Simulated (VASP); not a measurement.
Here is the system:

```
Si
1.0
    5.43978     0.00000     0.00000
    0.00000     3.84651     0.00000
    0.00000     0.00000    26.56378
Si
12
Direct
  0.12500   0.00000   0.68100
  0.37500   0.50000   0.68100
  0.62500   0.50000   0.60860
  0.87500   0.00000   0.60860
  0.12500   0.00000   0.53620
  0.37500   0.50000   0.53620
  0.62500   0.50000   0.46380
  0.87500   0.00000   0.46380
  0.12500   0.00000   0.39140
  0.37500   0.50000   0.39140
  0.62500   0.50000   0.31900
  0.87500   0.00000   0.31900
```

All values below come from r2SCAN meta-GGA, VASP's PBE PAW potentials (set 64) (plane waves; VASP). Numerical set-up: PREC = Normal, EDIFF = 1E-5, 400 eV cut-off, 5×7×1 Γ-centred mesh, first-order Methfessel-Paxton smearing of 0.10 eV, potentials Si.

### Question
The ions are relaxed at fixed cell, keeping the symmetry of the start. What does this cell relax into?

### Answer

```
Si
1.0
    5.43978     0.00000     0.00000
    0.00000     3.84651     0.00000
    0.00000     0.00000    26.56378
Si
12
Direct
  0.14236   0.00000   0.67262
  0.35764   0.50000   0.67262
  0.63254   0.50000   0.60768
  0.86746   0.00000   0.60768
  0.12636   0.00000   0.53617
  0.37364   0.50000   0.53617
  0.62636   0.50000   0.46383
  0.87364   0.00000   0.46383
  0.13254   0.00000   0.39232
  0.36746   0.50000   0.39232
  0.64236   0.50000   0.32738
  0.85764   0.00000   0.32738
```

### Question
How much energy does the relaxation gain?

### Answer
The energy (σ→0) changes by -25.1 meV/atom, in 16 ionic steps.

The cell is a thin slab with vacuum, built from Si (diamond): (110) face. Symmetry keeps the two atoms of each surface layer level, so buckling of the surface chains and larger reconstructions, which can lower the energy further, were not tried.
